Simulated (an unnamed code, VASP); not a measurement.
# WSe2: VASP beside the unnamed code, part 2 of 2

Aim: how closely do two programs agree when they are given the same cell, functional and k mesh? Of the first pair: The structure shown is the start of the unnamed-code relaxation below; VASP solves that cell, so the two are compared at the walk's first step.

VASP 6.6.1 and the unnamed code.

So far: The structure; the unnamed code: relaxation, PBE with D3(BJ); VASP: single point, PBE with D3(BJ), start cell, pair 1.

**3. VASP: single point, PBE with D3(BJ), start cell, pair 1 (continued)**

Level of this step: PBE with D3(BJ), no spin polarisation; plane waves and PAW (Se, W) (VASP).

Numbers of over 12 decimals in the logs are rounded to 6 here.

From OUTCAR (step 3):

```text
ion  position               nearest neighbor table
   1  0.333  0.667  0.000-   5 2.51   5 2.51   5 2.51
   2  0.333  0.667  0.257-   5 2.51   5 2.51   5 2.51
   3  0.000  0.000  0.500-   6 2.51   6 2.51   6 2.51
   4  0.000  0.000  0.757-   6 2.51   6 2.51   6 2.51
   5  0.000  0.000  0.129-   1 2.51   2 2.51   1 2.51   2 2.51   1 2.51   2 2.51
   6  0.333  0.667  0.629-   3 2.51   4 2.51   3 2.51   4 2.51   3 2.51   4 2.51

  LATTYP: Found a hexagonal cell.
 ALAT       =     3.2350000000
 C/A-ratio  =     4.0340030912

 Subroutine GETGRP returns: Found 24 space group operations
 (whereof  6 operations were pure point group operations)

The static configuration has the point symmetry C_3v.
 The point group associated with its full space group is D_6h.

 Found     20 irreducible k-points:

   k-points           NKPTS =     20   k-points in BZ     NKDIM =     20   number of bands    NBANDS=     24

   dimension x,y,z NGX =    24 NGY =   24 NGZ =   98
   dimension x,y,z NGXF=    48 NGYF=   48 NGZF=  196

   ENCUT  =  520.0 eV  38.22 Ry    6.18 a.u.   6.01  6.01 24.26*2*pi/ulx,y,z

   NELECT =      36.0000    total number of electrons

 k-points in reciprocal lattice and weights: Automatic mesh
   0.00000000  0.00000000  0.00000000       0.008
   0.12500000  0.00000000  0.00000000       0.047
   0.25000000  0.00000000  0.00000000       0.047
   0.37500000  0.00000000  0.00000000       0.047
   0.50000000  0.00000000  0.00000000       0.023
   0.12500000  0.12500000  0.00000000       0.047
   0.25000000  0.12500000  0.00000000       0.094
   0.37500000  0.12500000  0.00000000       0.094
   0.25000000  0.25000000  0.00000000       0.047
[...]
0.25000000  0.25000000  0.50000000       0.047
   0.37500000  0.25000000  0.50000000       0.047

 average (electrostatic) potential at core
       1 -53.0002       2 -53.0002       3 -53.0002       4 -53.0002       5 -40.3440
       6 -40.3440

 E-fermi :   6.0470

 k-point     1 :       0.0000    0.0000    0.0000
  band No.  band energies     occupation
    ...
     14       4.1878      2.00000
     15       4.1878      2.00000
     16       4.2744      2.00000
     17       4.3405      2.00000
     18       5.4701      2.00000
     19       8.4013      0.00000
     20       8.4015      0.00000
     21       8.4524      0.00000
     22       8.4528      0.00000
     23       8.4891      0.00000
    ...

 k-point     2 :       0.1250    0.0000    0.0000
  band No.  band energies     occupation
    ...
     14       3.7998      2.00000
     15       3.9624      2.00000
     16       4.3388      2.00000
     17       4.6433      2.00000
     18       5.1259      2.00000
     19       7.6654      0.00000
     20       8.0010      0.00000
     21       8.0600      0.00000
     22       8.1597      0.00000
     23       8.1704      0.00000
    ...

 k-point     3 :       0.2500    0.0000    0.0000
  band No.  band energies     occupation
    ...
     14       3.7620      2.00000
     15       3.8416      2.00000
     16       3.9921      2.00000
     17       4.1314      2.00000
     18       4.2813      2.00000
     19       6.8766      0.00000
     20       7.6934      0.00000
     21       7.8144      0.00000
     22       7.9319      0.00000
     23       7.9887      0.00000
    ...

 Edisp (eV)   -2.87030

  Total       3.06948     3.06948     1.80223     0.00000    -0.00000     0.00000
  in kB      41.58011    41.58010    24.41353     0.00000    -0.00000     0.00000
  external pressure =       35.86 kB  Pullay stress =        0.00 kB

  energy-cutoff  :      520.00
  volume of cell :      118.27
      direct lattice vectors                 reciprocal lattice vectors
     3.235000000  0.000000000  0.000000000     0.309119011  0.178469956  0.000000000
    -1.617500000  2.801592000  0.000000000     0.000000000  0.356939911  0.000000000
     0.000000000  0.000000000 13.050000000     0.000000000  0.000000000  0.076628352

 POSITION                                       TOTAL-FORCE (eV/Angst)
 -----------------------------------------------------------------------------------
     -0.00000      1.86773      0.00000         0.000000     -0.000000     -0.408888
     -0.00000      1.86773      3.36000         0.000000     -0.000000      0.408888
      0.00000      0.00000      6.52500        -0.000000      0.000000     -0.408888
      0.00000      0.00000      9.88500        -0.000000      0.000000      0.408888
      0.00000      0.00000      1.68000         0.000000     -0.000000     -0.000000
     -0.00000      1.86773      8.20500        -0.000000      0.000000     -0.000000
 -----------------------------------------------------------------------------------
    total drift:                                0.000000     -0.000000      0.000000

  FREE ENERGIE OF THE ION-ELECTRON SYSTEM (eV)
  ---------------------------------------------------
  free  energy   TOTEN  =       -45.9977769554 eV

  energy  without entropy=      -45.9977769554  energy(sigma->0) =      -45.99777696

 total charge
# of ion       s       p       d       tot
------------------------------------------
    1        1.477   2.367   0.075   3.919
    2        1.477   2.367   0.075   3.919
    3        1.477   2.367   0.075   3.919
    4        1.477   2.367   0.075   3.919
    5        0.550   0.653   4.251   5.455
    6        0.550   0.653   4.251   5.455
--------------------------------------------------
tot          7.010  10.773   8.803  26.586

[... 3 further parts left out ...]
```

The run ends at a pressure of 3.59 GPa, with forces up to 0.41 eV/Å.

**4. Differences**

Known differences besides the potentials themselves: fixed occupations in the unnamed code, narrow Gaussian smearing in VASP; the data sets hold 92 valence electrons in the unnamed code (on its default PAW (the set named soft_2) files) and 36 in VASP; the cutoff is 420 eV in the unnamed code and 520 eV in VASP. Total energies have different zeros and are not compared.

Forces (eV/Å; atoms numbered as in POSCAR):

| atom | unnamed code x, y, z | VASP x, y, z |
| --- | --- | --- |
| Se1 | 0.000, 0.000, -0.441 | 0.000, 0.000, -0.409 |
| Se2 | 0.000, 0.000, 0.441 | 0.000, 0.000, 0.409 |
| Se3 | 0.000, 0.000, -0.441 | 0.000, 0.000, -0.409 |
| Se4 | 0.000, 0.000, 0.441 | 0.000, 0.000, 0.409 |
| W5 | 0.000, 0.000, 0.000 | 0.000, 0.000, 0.000 |
| W6 | 0.000, 0.000, 0.000 | 0.000, 0.000, 0.000 |

The forces differ by 15 meV/Å r.m.s., which is 7.8 % of the r.m.s. force of 0.193 eV/Å (both taken over all components).

**5. The unnamed code: relaxation, PBE with D3(BJ)**

This run makes the geometry at which the two programs are then compared. The cell compared in this pair holds 116.53 Å³, against 118.27 Å³ for the pair before.

The structure compared here is the end of the unnamed-code relaxation.

This is the run of step 2 again, met here at its other cell.

**6. VASP: single point, PBE with D3(BJ), cell relaxed in part, pair 2**

The same cell, functional and mesh now go to VASP, with its own data sets.

INCAR

```
SYSTEM = WSe2
PREC = Accurate
ENCUT = 600
EDIFF = 1E-06
NELM = 120
ISMEAR = 0
SIGMA = 0.01
LREAL = .FALSE.
ALGO = Normal
GGA = PE
IVDW = 12
NBANDS = 24
LASPH = .TRUE.
LORBIT = 11
LWAVE = .FALSE.
LCHARG = .FALSE.
ISIF = 2
GGA_COMPAT = .FALSE.
EFERMI = MIDGAP
KPAR = 2
```

POSCAR

```
WSe2
1.0
    3.2350000000      0.0000000000      0.0000000000
   -1.6175000000      2.8015921812      0.0000000000
    0.0000000000      0.0000000000     12.8576187370
Se W
4 2
Direct
    0.3333333333      0.6666666667      0.9964121266
    0.3333333333      0.6666666667      0.2610591378
    0.0000000000      0.0000000000      0.4964121266
    0.0000000000      0.0000000000      0.7610591378
    0.0000000000      0.0000000000      0.1287356322
    0.3333333333      0.6666666667      0.6287356322
```

KPOINTS

```
Automatic mesh
0
Gamma
8 8 2
0 0 0
```

The projector-augmented-wave data sets are Se and W (PBE family, release 64).

Started as:

```console
> mpirun -np 2 vasp_std
```

The log of the run:

```text
[... set-up lines as in an earlier step ...]
 entering main loop
       N       E                     dE             d eps       ncg     rms          rms(c)
DAV:   1     0.199273549849E+03    0.19927E+03   -0.17086E+04   960   0.148E+03
DAV:   2    -0.281174974259E+02   -0.22739E+03   -0.21867E+03  1256   0.284E+02
DAV:   3    -0.447101196290E+02   -0.16593E+02   -0.16445E+02  1296   0.721E+01
DAV:   4    -0.450296950547E+02   -0.31958E+00   -0.31845E+00  1272   0.110E+01
[...]
DAV:  12    -0.431062143195E+02   -0.21572E-04   -0.29031E-04  1344   0.975E-02    0.375E-02
DAV:  13    -0.431062188220E+02   -0.45024E-05   -0.16120E-05  1256   0.249E-02    0.751E-03
DAV:  14    -0.431062190818E+02   -0.25988E-06   -0.21687E-06   968   0.808E-03
   1 F= -.46022582E+02 E0= -.46022582E+02  d E =0.000000E+00
```

From OUTCAR (step 6):

```text
 Edisp (eV)   -2.91636

  Total       2.10314     2.10314    -0.30930     0.00000     0.00000    -0.00000
  in kB      28.91605    28.91605    -4.25258     0.00000     0.00000    -0.00000
  external pressure =       17.86 kB  Pullay stress =        0.00 kB

 POSITION                                       TOTAL-FORCE (eV/Angst)
 -----------------------------------------------------------------------------------
     -0.00000      1.86773     12.81149         0.000000     -0.000000      0.041217
     -0.00000      1.86773      3.35660         0.000000     -0.000000     -0.041217
      0.00000      0.00000      6.38268        -0.000000      0.000000      0.041217
      0.00000      0.00000      9.78541        -0.000000      0.000000     -0.041217
      0.00000      0.00000      1.65523        -0.000000     -0.000000      0.000000
     -0.00000      1.86773      8.08404         0.000000     -0.000000     -0.000000
 -----------------------------------------------------------------------------------
    total drift:                                0.000000     -0.000000      0.000002

  FREE ENERGIE OF THE ION-ELECTRON SYSTEM (eV)
  ---------------------------------------------------
  free  energy   TOTEN  =       -46.0225818640 eV

  energy  without entropy=      -46.0225818640  energy(sigma->0) =      -46.02258186

[... 1 part as in an earlier step ...]

[... 2 further parts left out ...]
[key lines of the parts left out:]
E-fermi :   6.1730
```

The run ends at a pressure of 1.79 GPa, with forces up to 0.041 eV/Å.

**7. Side by side**

What differs besides the data sets and the points named for the pairs above, as far as they apply: the data sets hold 92 valence electrons in the unnamed code (on its default PAW (the set named soft_2) files) and 36 in VASP; the cutoff is 420 eV in the unnamed code and 600 eV in VASP; the unnamed code's pressure holds a Pulay correction, VASP's none. Total energies have different zeros and are not compared.

The two programs side by side:

| quantity | unnamed code | VASP | difference |
| --- | --- | --- | --- |
| pressure (GPa) | 2.18 | 1.79 | +0.40 |
| gap on the k mesh (eV) | 1.052 | 1.054 | -0.001 |

The largest component of a force difference here is 37 meV/Å. A gap on the mesh is an upper bound, since the band edges may lie between its points; neither run holds spin-orbit coupling, which can move the band edges of a compound of W.

**8. Outcome**

```
r.m.s. force difference (single point, PBE with D3(BJ), start cell, pair 1)           : 15 meV/Å
r.m.s. force difference (single point, PBE with D3(BJ), cell relaxed in part, pair 2) : 18 meV/Å
```

**Reading.** The r.m.s. force difference is 18 meV/Å (single point, PBE with D3(BJ), cell relaxed in part, pair 2), beyond the 12 meV/Å picked in this series as the mark of a large difference. The data sets hold unlike numbers of valence electrons (92 in the unnamed code and 36 in VASP), so part of the differences may come from the potentials. What causes the difference of the single point, PBE with D3(BJ), start cell, pair 1 pair stays open here. What causes the difference of the single point, PBE with D3(BJ), cell relaxed in part, pair 2 pair stays open here. How closely two codes agree says nothing of how well the functional describes the real material.

[Lines on the potential files, build, host, timing and source positions are cut from VASP's logs without a mark.]

[Logs are printed without paths, hosts, clocks, repeated set-up lines and the standing remarks that a program may print on its own settings, such as how far it seeks lower states.]

[Hosts, paths, dates, database ids (printed as entryN), source tags and the programs' standing remarks are cut or masked in the printed files.]

[VASP runs that did not converge can be left out without a line of their own.]
